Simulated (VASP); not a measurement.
# GaBiSe3 (Pm-3m) in VASP: vibrations by perturbation theory with LDA

Aim: the vibrations by perturbation theory of GaBiSe3 with LDA.

All numbers are computed with VASP 6.6.1; they aren't measurements. Logs are shortened: lines on timing, memory, paths and dates and some standing lists are left out, and cuts for length are marked.

**1. The cell of the first run**

The structure is cubic, space group Pm-3m (No. 221). Conventional cell: a = 4.844 Å, b = 4.844 Å, c = 4.844 Å, α = 90.00°, β = 90.00°, γ = 90.00°. Within 4.5 Å of Bi (site symmetry m-3m) lie 12 Se at 3.43 Å and 8 Ga at 4.20 Å. Ga (site symmetry m-3m) has 6 Se at 2.42 Å within 3.2 Å. Se (site symmetry 4/mmm) has 2 Ga at 2.42 Å within 3.2 Å.

**2. Vibrations by perturbation theory, LDA**

INCAR reads:

```
SYSTEM = GaBiSe3
PREC = Accurate
ENCUT = 520
EDIFF = 1E-8
ISMEAR = -1
SIGMA = 0.27211
LREAL = .False.
LASPH = .True.
NELM = 80
ALGO = Normal
ISIF = 2
LWAVE = .False.
LCHARG = .False.
GGA = CA
NBANDS = 31
IBRION = 8
NSW = 1
```

KPOINTS reads:

```
Automatic mesh
0
Gamma
  6 6 6
  0 0 0
```

POSCAR reads:

```
GaBiSe3
1.0
    4.8442359955      0.0000000000      0.0000000000
    0.0000000000      4.8442359955      0.0000000000
    0.0000000000      0.0000000000      4.8442359955
Bi Ga Se
1 1 3
Direct
    0.0000000000      0.0000000000      0.0000000000
    0.5000000000      0.5000000000      0.5000000000
    0.5000000000      0.5000000000      0.0000000000
    0.5000000000      0.0000000000      0.5000000000
    0.0000000000      0.5000000000      0.5000000000
```

Potentials or basis: VASP PAW LDA potentials, release 64 (Bi_d, Ga_d, Se).

Launch:

```bash
$ cat potpaw_LDA.64/Bi_d/POTCAR potpaw_LDA.64/Ga_d/POTCAR potpaw_LDA.64/Se/POTCAR > POTCAR
$ mpirun -np 1 vasp_std > vasp.out
```

OUTCAR:

```text
SYSTEM = GaBiSe3
   PREC = Accurate
   ENCUT = 520
   EDIFF = 1E-8
   ISMEAR = -1
   LREAL = .False.
   LASPH = .True.
   NELM = 80
   ISIF = 2
   GGA = CA
   IBRION = 8
   NSW = 1

 ion  position               nearest neighbor table
   1  0.000  0.000  0.000-
   2  0.500  0.500  0.500-   3 2.42   4 2.42   5 2.42   3 2.42   4 2.42   5 2.42
   3  0.500  0.500  0.000-   2 2.42   2 2.42
   4  0.500  0.000  0.500-   2 2.42   2 2.42
   5  0.000  0.500  0.500-   2 2.42   2 2.42

  LATTYP: Found a simple cubic cell.
 ALAT       =     4.8442359955

  Lattice vectors:

 A1 = (   4.8442359955,   0.0000000000,   0.0000000000)
 A2 = (   0.0000000000,   4.8442359955,   0.0000000000)
 A3 = (   0.0000000000,   0.0000000000,   4.8442359955)

Analysis of symmetry for initial positions (statically):
=====================================================================
 Subroutine PRICEL returns:
 Original cell was already a primitive cell.

 Routine SETGRP: Setting up the symmetry group for a
 simple cubic supercell.

 Subroutine GETGRP returns: Found 48 space group operations
 (whereof 48 operations were pure point group operations)
 out of a pool of 48 trial point group operations.

The static configuration has the point symmetry O_h .

Analysis of symmetry for dynamics (positions and initial velocities):
=====================================================================
 Subroutine PRICEL returns:
 Original cell was already a primitive cell.
[... 892 lines left out ...]
  ---------------------------------------------------
  free energy    TOTEN  =        -0.08973860 eV

  energy without entropy =       -0.08973868

------------------------ aborting loop because EDIFF is reached ----------------------------------------

 INTERNAL STRAIN TENSOR  FOR ION    3  DIRECTION 3   (eV/Angst):
 -----------------------------------------------------------------------------
     0.01581  0.00000  0.00000
     0.00000  0.01581 -0.00000
     0.00000 -0.00000 -0.02837

 INTERNAL STRAIN TENSOR FOR ION    5 for displacements in x,y,z  (eV/Angst):
          X           Y           Z          XY          YZ          ZX
  --------------------------------------------------------------------------------
  x     0.00000     0.00000     0.00000     0.00000     0.00000     0.00000
  y     0.00000     0.00000     0.00000     0.00000     0.00000     0.00000
  z     0.00000     0.00000     0.00000     0.00000     0.00000     0.00000

 SECOND DERIVATIVES (NOT SYMMETRIZED)
 ------------------------------------
               1X          1Y          1Z          2X          2Y          2Z          3X          3Y          3Z          4X          4Y          4Z          5X          5Y          5Z
  1X     2.639139   -0.000000    0.000000    0.243721   -0.000000   -0.000000   -1.511198   -0.000000   -0.000000   -1.511198   -0.000000    0.000000    0.139535    0.000000   -0.000000
  1Y     0.000000    2.639139    0.000000   -0.000000    0.243721   -0.000000   -0.000000   -1.511198    0.000000    0.000000    0.139535    0.000000   -0.000000   -1.511198    0.000000
  1Z     0.000000    0.000000    2.639139   -0.000000   -0.000000    0.243721    0.000000    0.000000    0.139535    0.000000   -0.000000   -1.511198    0.000000    0.000000   -1.511198
  2X     0.255078   -0.000000   -0.000000   -6.486315   -0.000000   -0.000000   -1.500087   -0.000000    0.000000   -1.500087    0.000000    0.000000    9.231412    0.000000    0.000000
  2Y    -0.000000    0.255078    0.000000   -0.000000   -6.486315    0.000000   -0.000000   -1.500087   -0.000000    0.000000    9.231412   -0.000000    0.000000   -1.500087   -0.000000
  2Z     0.000000    0.000000    0.255078    0.000000    0.000000   -6.486315    0.000000    0.000000    9.231412    0.000000   -0.000000   -1.500087   -0.000000    0.000000   -1.500087
  3X    -1.515024    0.000000    0.000000   -1.515926    0.000000    0.000000    1.449107    0.000000    0.000000   -0.325551    0.000000    0.000000    1.907393    0.000000    0.000000
  3Y     0.000000   -1.515024    0.000000    0.000000   -1.515926    0.000000    0.000000    1.449107    0.000000    0.000000    1.907393    0.000000    0.000000   -0.325551    0.000000
  3Z    -0.000000    0.000000    0.141775    0.000000    0.000000    9.218855    0.000000    0.000000  -13.170351   -0.000000   -0.000000    1.904860   -0.000000   -0.000000    1.904860
  4X    -1.515024    0.000000    0.000000   -1.515926    0.000000    0.000000   -0.325551    0.000000    0.000000    1.449107    0.000000    0.000000    1.907393    0.000000    0.000000
  4Y     0.000000    0.141775   -0.000000    0.000000    9.218855    0.000000    0.000000    1.904860   -0.000000    0.000000  -13.170351    0.000000   -0.000000    1.904860   -0.000000
  4Z     0.000000    0.000000   -1.515024    0.000000    0.000000   -1.515926    0.000000    0.000000    1.907393    0.000000    0.000000    1.449107    0.000000    0.000000   -0.325551
  5X     0.141775    0.000000    0.000000    9.218855    0.000000    0.000000    1.904860    0.000000   -0.000000    1.904860    0.000000   -0.000000  -13.170351    0.000000    0.000000
  5Y     0.000000   -1.515024    0.000000    0.000000   -1.515926    0.000000    0.000000   -0.325551    0.000000    0.000000    1.907393    0.000000    0.000000    1.449107    0.000000
  5Z     0.000000    0.000000   -1.515024    0.000000    0.000000   -1.515926    0.000000    0.000000    1.907393    0.000000    0.000000   -0.325551    0.000000    0.000000    1.449107

 Eigenvectors and eigenvalues of the dynamical matrix
 ----------------------------------------------------

   1 f  =    8.073292 THz    50.725988 2PiTHz  269.296027 cm-1    33.388437 meV
             X         Y         Z           dx          dy          dz
      0.000000  0.000000  0.000000     0.000000   -0.000000    0.008091
      2.422118  2.422118  2.422118     0.000000   -0.000000    0.591890
      2.422118  2.422118  0.000000     0.000000   -0.000000   -0.790517
      2.422118  0.000000  2.422118     0.000000    0.000000    0.111095
      0.000000  2.422118  2.422118    -0.000000   -0.000000    0.111095
[... 105 lines left out ...]
  15 f/i=    2.898772 THz    18.213520 2PiTHz   96.692619 cm-1    11.988352 meV
             X         Y         Z           dx          dy          dz
      0.000000  0.000000  0.000000    -0.395427   -0.436580   -0.152757
      2.422118  2.422118  2.422118    -0.097887   -0.108074   -0.037815
      2.422118  2.422118  0.000000     0.357616    0.394834    0.008953
      2.422118  0.000000  2.422118     0.357616    0.025588    0.138150
      0.000000  2.422118  2.422118     0.023176    0.394834    0.138150

--------------------------------------------------------------------------------------------------------

 ELASTIC MODULI CONTR FROM IONIC RELAXATION (kBar)
 Direction    XX          YY          ZZ          XY          YZ          ZX
 --------------------------------------------------------------------------------
 XX           0.0000      0.0000      0.0000      0.0000      0.0000      0.0000
 YY           0.0000      0.0000      0.0000      0.0000      0.0000      0.0000
 ZZ           0.0000      0.0000      0.0000      0.0000      0.0000      0.0000
 XY           0.0000      0.0000      0.0000      0.0000      0.0000      0.0000
 YZ           0.0000      0.0000      0.0000      0.0000      0.0000      0.0000
 ZX           0.0000      0.0000      0.0000      0.0000      0.0000      0.0000
 --------------------------------------------------------------------------------
```

OSZICAR:

```text
N       E                     dE             d eps       ncg     rms          rms(c)
DAV:   1     0.436605189676E+03    0.43661E+03   -0.21177E+04  1275   0.179E+03
DAV:   2     0.349389387512E+02   -0.40167E+03   -0.38679E+03  1284   0.490E+02
DAV:   3    -0.190757074660E+02   -0.54015E+02   -0.51286E+02  1541   0.152E+02
DAV:   4    -0.217175410924E+02   -0.26418E+01   -0.26234E+01  1458   0.355E+01
[... 75 lines left out ...]
RMM:   6    -0.897385788609E-01    0.76468E-05   -0.21903E-06  4975   0.744E-03    0.241E-03
RMM:   7    -0.897380173025E-01    0.56156E-06   -0.46094E-07  5063   0.303E-03    0.641E-04
RMM:   8    -0.897389937092E-01   -0.97641E-06   -0.11767E-07  4958   0.131E-03    0.181E-04
RMM:   9    -0.897386101868E-01    0.38352E-06   -0.49906E-08  4966   0.532E-04    0.619E-05
RMM:  10    -0.897386006127E-01    0.95741E-08   -0.49355E-08  4982   0.259E-04    0.604E-06
 Linear response finished
```

It took 8.7 min on 1 thread of AMD EPYC 9R45 (Zen 5), shared host; peak memory 0.56 GiB.

Results:

```yaml
Highest_phonon_frequency_at_Γ_LO-TO_splitting_left_out: 269 cm⁻¹
Most_unstable_mode: 97i cm⁻¹
```

Phonon frequencies in cm⁻¹ (negative: imaginary):
```csv
q point,frequencies
"(0.000, 0.000, 0.000)",-97 -97 -97 -78 -78 -78 -2 -2 -2 14 14 14 269 269 269
```

Caveat: the cell stands under pressure or tension, which shifts response properties; some modes are imaginary; so wide a smearing shifts energies and pressures; spin-orbit coupling is left out, which moves the levels of the heavy elements.
